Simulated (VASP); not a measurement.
A run of VASP 6.6.1:

INCAR

```
SYSTEM = CuF2
PREC = Accurate
ENCUT = 520
EDIFF = 1E-6
ISMEAR = 0
SIGMA = 0.05
LREAL = .FALSE.
LASPH = .TRUE.
NELM = 80
ALGO = Normal
ISIF = 2
LWAVE = .FALSE.
LCHARG = .FALSE.
LMAXMIX = 4
LDAU = .TRUE.
LDAUTYPE = 2
LDAUL = 2 -1
LDAUU = 7 0
LDAUJ = 0 0
LDAUPRINT = 1
GGA = CA
```

KPOINTS

```
Automatic mesh
0
G
  7 7 5
  0 0 0
```

The input POSCAR:

```
CuF2
1.0
    2.5939458400     -1.5901404000      0.0000000000
    2.5939458400      1.5901404000      0.0000000000
   -0.0025537700      0.0000000000      3.6580075800
Cu F
1 2
Direct
    0.0000000000      0.0000000000      0.0000000000
    0.6879000000      0.6879000000      0.2889000000
    0.3121000000      0.3121000000      0.7111000000
```

Potentials or basis: VASP PAW LDA potentials, release 64 (Cu, F).

Launch:

```console
$ cat potpaw_LDA.64/Cu/POTCAR potpaw_LDA.64/F/POTCAR > POTCAR
$ mpirun -np 1 vasp_std > vasp.out
```

Hardware: 1 thread of Intel(R) Xeon(R) Platinum 8175M CPU @ 2.50GHz (Skylake/Cascade Lake), on a shared host.

Problem. Estimate the wall time of this run.

Solution. Run time: 51 s on 1 thread of Intel(R) Xeon(R) Platinum 8175M CPU @ 2.50GHz (Skylake/Cascade Lake), with other jobs on the host, peak memory 0.15 GiB. Counts: scf iterations 14, k points 72.
